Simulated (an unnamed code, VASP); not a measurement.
# W2CO2 in two plane-wave programs, part 2 of 2

One calculation is typed for both programs; each brings its own data sets. How far apart do they land? The structure shown is the end of the unnamed-code relaxation below.

VASP 6.6.1 and the unnamed code.

So far: Set-up; the unnamed code: relaxation, PBE.

### Step 3. VASP: single point, PBE

Level of this step: PBE, no spin polarisation; plane waves and PAW (C, W, O) (VASP).

The same cell, functional, mesh and smearing now go to VASP, with its own data sets.

Lines of VASP's logs that name or quote its potential files are left out.

The input, INCAR:

```
SYSTEM = W2CO2
PREC = Accurate
ENCUT = 520
EDIFF = 1E-06
NELM = 120
ISMEAR = 1
SIGMA = 0.2
LREAL = .FALSE.
ALGO = Normal
GGA = PE
NBANDS = 38
LASPH = .TRUE.
LORBIT = 11
LWAVE = .FALSE.
LCHARG = .FALSE.
ISIF = 2
LDIPOL = .TRUE.
IDIPOL = 3
DIPOL = 0.5 0.5 0.307
LVHAR = .TRUE.
GGA_COMPAT = .FALSE.
NELMDL = -8
KPAR = 2
```

The input, POSCAR:

```
W2CO2
1.0
    3.2443620203      0.0000000000      0.0000000000
    0.0000000000      5.2125396498      0.0000000000
    0.0000000000      0.0000000000     32.6000000000
C W O
2 4 4
Direct
    0.9570423619      0.0000000000      0.3067484663
    0.5429576381      0.5000000000      0.3067484663
    0.0431962312      0.3387375934      0.3406636352
    0.4568037688      0.8387375934      0.3406636352
    0.4568037688      0.1612624066      0.2728332973
    0.0431962312      0.6612624066      0.2728332973
    0.5178763316      0.1734463200      0.3748294986
    0.9821236684      0.6734463200      0.3748294986
    0.9821236684      0.3265536800      0.2386674340
    0.5178763316      0.8265536800      0.2386674340
```

The input, KPOINTS:

```
Automatic mesh
0
Gamma
12 8 1
0 0 0
```

Potentials, in the order of the species: C, W and O (PBE family, release 64).

The run is started by

```sh
$ mpirun -np 2 vasp_std
```

Numbers of over 12 decimals in the logs are rounded to 6 here.

Log:

```text
[banner, memory and clock lines left out]
running    2 mpi-ranks, on    1 nodes
 distrk:  each k-point on    1 cores,    2 groups
 distr:  one band on    1 cores,    1 groups

 POSCAR found type information on POSCAR C W O
 POSCAR found :  3 types and      10 ions
 LDA part: xc-table for (Slater+PW92), standard interpolation
 POSCAR, INCAR and KPOINTS ok, starting setup
 FFT: planning ... GRIDC
 FFT: planning ... GRID_SOFT
 FFT: planning ... GRID
 WAVECAR not read
 entering main loop
       N       E                     dE             d eps       ncg     rms          rms(c)
DAV:   1     0.514618566234E+03    0.51462E+03   -0.20741E+04  2748   0.111E+03
DAV:   2    -0.224277514269E+02   -0.53705E+03   -0.52058E+03  4146   0.269E+02
DAV:   3    -0.114132970078E+03   -0.91705E+02   -0.90690E+02  3272   0.124E+02
DAV:   4    -0.117336676223E+03   -0.32037E+01   -0.31714E+01  3618   0.261E+01
DAV:   5    -0.117427861547E+03   -0.91185E-01   -0.90796E-01  3578   0.391E+00
DAV:   6    -0.117431355615E+03   -0.34941E-02   -0.34914E-02  3588   0.773E-01
DAV:   7    -0.117431539955E+03   -0.18434E-03   -0.18430E-03  3698   0.152E-01
DAV:   8    -0.117431547619E+03   -0.76636E-05   -0.76632E-05  3440   0.312E-02    0.698E+01
DAV:   9    -0.100106496363E+03    0.17325E+02   -0.10090E+02  3404   0.456E+01    0.244E+01
DAV:  10    -0.996502788756E+02    0.45622E+00   -0.15600E+01  3402   0.236E+01    0.160E+01
DAV:  11    -0.988963503008E+02    0.75393E+00   -0.36043E+00  3722   0.128E+01    0.725E-01
DAV:  12    -0.989223190171E+02   -0.25969E-01   -0.41751E-01  3060   0.366E+00    0.120E+00
DAV:  13    -0.989205899665E+02    0.17291E-02   -0.22844E-02  3800   0.774E-01    0.551E-01
DAV:  14    -0.989195948576E+02    0.99511E-03   -0.10577E-02  3472   0.464E-01    0.193E-01
[...]
DAV:  19    -0.989198635589E+02   -0.13543E-03   -0.89057E-06  2862   0.114E-02    0.101E-02
DAV:  20    -0.989199505371E+02   -0.86978E-04   -0.94727E-06  3014   0.109E-02    0.289E-03
DAV:  21    -0.989199817130E+02   -0.31176E-04   -0.12629E-06  2158   0.534E-03    0.117E-03
DAV:  22    -0.989199967178E+02   -0.15005E-04   -0.51167E-07  1758   0.298E-03    0.155E-03
DAV:  23    -0.989200063537E+02   -0.96359E-05   -0.17292E-07  1762   0.203E-03    0.984E-04
DAV:  24    -0.989200126729E+02   -0.63192E-05   -0.13458E-07  1730   0.135E-03    0.308E-04
DAV:  25    -0.989200140502E+02   -0.13773E-05   -0.64197E-08  1686   0.110E-03    0.625E-04
DAV:  26    -0.989200149562E+02   -0.90599E-06   -0.23907E-08  1558   0.637E-04
   1 F= -.98920015E+02 E0= -.98918631E+02  d E =-.415156E-02
```

From OUTCAR (step 3):

```text
ion  position               nearest neighbor table
   1  0.957  0.000  0.307-   3 2.10   6 2.10   4 2.13   5 2.13   4 2.14   5 2.14
   2  0.543  0.500  0.307-   4 2.10   5 2.10   3 2.13   6 2.13   3 2.14   6 2.14
   3  0.043  0.339  0.341-   8 2.08   7 2.09   1 2.10   2 2.13   2 2.14   7 2.21   5 2.75   6 2.78
                             4 2.93   4 2.93   5 3.06   4 3.23   4 3.23
   4  0.457  0.839  0.341-   7 2.08   8 2.09   2 2.10   1 2.13   1 2.14   8 2.21   6 2.75   5 2.78
                             3 2.93   3 2.93   6 3.06   3 3.23   3 3.23
   5  0.457  0.161  0.273-  10 2.08   9 2.09   2 2.10   1 2.13   1 2.14   9 2.21   3 2.75   4 2.78
                             6 2.93   6 2.93   3 3.06   6 3.23   6 3.23
   6  0.043  0.661  0.273-   9 2.08  10 2.09   1 2.10   2 2.13   2 2.14  10 2.21   4 2.75   3 2.78
                             5 2.93   5 2.93   4 3.06   5 3.23   5 3.23
   7  0.518  0.173  0.375-   4 2.08   3 2.09   3 2.21
   8  0.982  0.673  0.375-   3 2.08   4 2.09   4 2.21
   9  0.982  0.327  0.239-   6 2.08   5 2.09   5 2.21
  10  0.518  0.827  0.239-   5 2.08   6 2.09   6 2.21

  LATTYP: Found a simple orthorhombic cell.
 ALAT       =     3.2443620203
 B/A-ratio  =     1.6066455029
 C/A-ratio  =    10.0482004770

 Subroutine GETGRP returns: Found  4 space group operations
 (whereof  1 operations were pure point group operations)

The static configuration has the point symmetry C_1 .
 The point group associated with its full space group is C_2h.

 Found     35 irreducible k-points:

   k-points           NKPTS =     35   k-points in BZ     NKDIM =     35   number of bands    NBANDS=     38

   dimension x,y,z NGX =    24 NGY =   40 NGZ =  250
   dimension x,y,z NGXF=    48 NGYF=   80 NGZF=  500

   ENCUT  =  520.0 eV  38.22 Ry    6.18 a.u.   6.03  9.69 60.61*2*pi/ulx,y,z

   NELECT =      56.0000    total number of electrons

 k-points in reciprocal lattice and weights: Automatic mesh
   0.00000000  0.00000000  0.00000000       0.010
   0.08333333  0.00000000  0.00000000       0.021
   0.16666667  0.00000000  0.00000000       0.021
   0.25000000  0.00000000  0.00000000       0.021
   0.33333333  0.00000000  0.00000000       0.021
   0.41666667  0.00000000  0.00000000       0.021
   0.50000000  0.00000000  0.00000000       0.010
   0.00000000  0.12500000  0.00000000       0.021
   0.08333333  0.12500000  0.00000000       0.042
[...]
0.41666667  0.50000000  0.00000000       0.021
   0.50000000  0.50000000  0.00000000       0.010

 dipolmoment           0.000000      0.000000      0.000001 electrons x Angstroem

 average (electrostatic) potential at core
       1 -58.8757       2 -58.8757       3 -50.6214       4 -50.6214       5 -50.6214
       6 -50.6214       7 -79.6190       8 -79.6190       9 -79.6191      10 -79.6191

 E-fermi :  -3.3659

 k-point     1 :       0.0000    0.0000    0.0000
  band No.  band energies     occupation
    ...
     24      -5.8917      2.00000
     25      -5.8646      2.00000
     26      -5.7435      2.00000
     27      -5.4452      2.00000
     28      -4.4572      2.00000
     29      -3.2100      0.03083
     30      -2.7460     -0.00011
     31      -2.4890     -0.00000
     32      -2.1939     -0.00000
     33      -1.9391     -0.00000
    ...

 k-point     2 :       0.0833    0.0000    0.0000
  band No.  band energies     occupation
    ...
     24      -5.9241      2.00000
     25      -5.6374      2.00000
     26      -5.3082      2.00000
     27      -5.0911      2.00000
     28      -4.3707      2.00000
     29      -3.2380      0.12600
     30      -2.8343     -0.00111
     31      -2.4611     -0.00000
     32      -2.1646     -0.00000
     33      -1.9177     -0.00000
    ...

 k-point     3 :       0.1667    0.0000    0.0000
  band No.  band energies     occupation
    ...
     24      -5.8217      2.00000
     25      -5.1952      2.00000
     26      -4.9858      2.00000
     27      -4.8974      2.00000
     28      -3.9345      2.00044
     29      -3.2993      0.46979
     30      -3.0861     -0.06361
     31      -2.3983     -0.00000
     32      -2.1125     -0.00000
     33      -1.7428     -0.00000
    ...

  Total        0.0891983     -0.1155909     -0.2027495      0.0000000      0.1338511      0.0000000
  in kB        0.2592215     -0.3359217     -0.5892155      0.0000000      0.3889880      0.0000000
  external PRESSURE =      -0.2219719 kB  Pullay stress =       0.0000000 kB

  energy-cutoff  :      520.00
  volume of cell :      551.31
      direct lattice vectors                 reciprocal lattice vectors
     3.244362020  0.000000000  0.000000000     0.308227008  0.000000000  0.000000000
     0.000000000  5.212539650  0.000000000     0.000000000  0.191845063  0.000000000
     0.000000000  0.000000000 32.600000000     0.000000000  0.000000000  0.030674847

 POSITION                                       TOTAL-FORCE (eV/Angst)
 -----------------------------------------------------------------------------------
      3.10499      0.00000     10.00000         0.012633      0.000000     -0.000000
      1.76155      2.60627     10.00000        -0.012633     -0.000000     -0.000000
      0.14014      1.76568     11.10563         0.044485     -0.014772     -0.087646
      1.48204      4.37195     11.10563        -0.044485     -0.014772     -0.087646
      1.48204      0.84059      8.89437        -0.044485      0.014772      0.087646
      0.14014      3.44686      8.89437         0.044485      0.014772      0.087646
      1.68018      0.90410     12.21944         0.032796      0.022656      0.035877
      3.18636      3.51037     12.21944        -0.032796      0.022656      0.035877
      3.18636      1.70217      7.78056        -0.032796     -0.022656     -0.035877
      1.68018      4.30844      7.78056         0.032796     -0.022656     -0.035877
 -----------------------------------------------------------------------------------
    total drift:                                0.000000     -0.000005      0.000206

  FREE ENERGIE OF THE ION-ELECTRON SYSTEM (eV)
  ---------------------------------------------------
  free  energy   TOTEN  =       -98.9200149562 eV

  energy  without entropy=      -98.9158633994  energy(sigma->0) =      -98.91863110

 vacuum level on the upper side and lower side of the slab         2.563         2.563

 total charge
# of ion       s       p       d       tot
------------------------------------------
    1        0.874   1.657   0.000   2.532
    2        0.874   1.657   0.000   2.532
    3        0.582   0.799   4.231   5.612
    4        0.582   0.799   4.231   5.612
    5        0.582   0.799   4.231   5.612
    6        0.582   0.799   4.231   5.612
    7        1.571   3.409   0.000   4.979
    8        1.571   3.409   0.000   4.979
    9        1.571   3.409   0.000   4.979
   10        1.571   3.409   0.000   4.979
--------------------------------------------------
tot         10.358  20.146  16.925  47.429

[... 3 further parts left out ...]
```

This run has no spin polarisation, so a moment on W, if there is one, isn't seen.

### Step 4. Comparison

Known differences besides the potentials themselves: the unnamed code cuts the interaction across the vacuum, VASP repeats the sheet with a dipole correction (LDIPOL); the data sets hold 88 valence electrons in the unnamed code (on its PAW soft_1 files) and 56 in VASP; the cutoff is 420 eV in the unnamed code and 520 eV in VASP. Total energies have different zeros and are not compared.

Forces (eV/Å; atoms numbered as in POSCAR):

| atom | unnamed code x, y, z | VASP x, y, z |
| --- | --- | --- |
| C1 | 0.000, 0.000, 0.000 | 0.013, 0.000, 0.000 |
| C2 | 0.000, 0.000, 0.000 | -0.013, 0.000, 0.000 |
| W3 | 0.000, 0.000, 0.000 | 0.044, -0.015, -0.088 |
| W4 | 0.000, 0.000, 0.000 | -0.044, -0.015, -0.088 |
| W5 | 0.000, 0.000, 0.000 | -0.044, 0.015, 0.088 |
| W6 | 0.000, 0.000, 0.000 | 0.044, 0.015, 0.088 |
| O7 | 0.000, 0.000, 0.000 | 0.033, 0.023, 0.036 |
| O8 | 0.000, 0.000, 0.000 | -0.033, 0.023, 0.036 |
| O9 | 0.000, 0.000, 0.000 | -0.033, -0.023, -0.036 |
| O10 | 0.000, 0.000, 0.000 | 0.033, -0.023, -0.036 |

The forces differ by 41 meV/Å r.m.s., where the r.m.s. force is 0.000 eV/Å in the unnamed code and 0.041 eV/Å in VASP: the atoms lie near their places of rest in the unnamed code, so a percentage would say little (all taken over all components). Where the cell holds vacuum, a pressure given here is an average over it and none of the material.

### Step 5. Results

```yaml
r_m_s_force_difference_single_point_pbe: 41 meV/Å
```

In words: The r.m.s. force difference is 41 meV/Å (single point, PBE), beyond the 12 meV/Å picked in this series as the mark of a large difference. The data sets hold unlike numbers of valence electrons (88 in the unnamed code and 56 in VASP), so part of the differences may come from the potentials. What causes the difference of the single point, PBE pair stays open here. How closely two codes agree says nothing of how well the functional describes the real material.

[Lines on the potential files, build, host, timing and source positions are cut from VASP's logs without a mark.]

[Logs are printed without paths, hosts, clocks, repeated set-up lines and the standing remarks that a program may print on its own settings, such as how far it seeks lower states.]

[Hosts, paths, dates, database ids (printed as entryN), source tags and the programs' standing remarks are cut or masked in the printed files.]

[VASP runs that did not converge can be left out without a line of their own.]
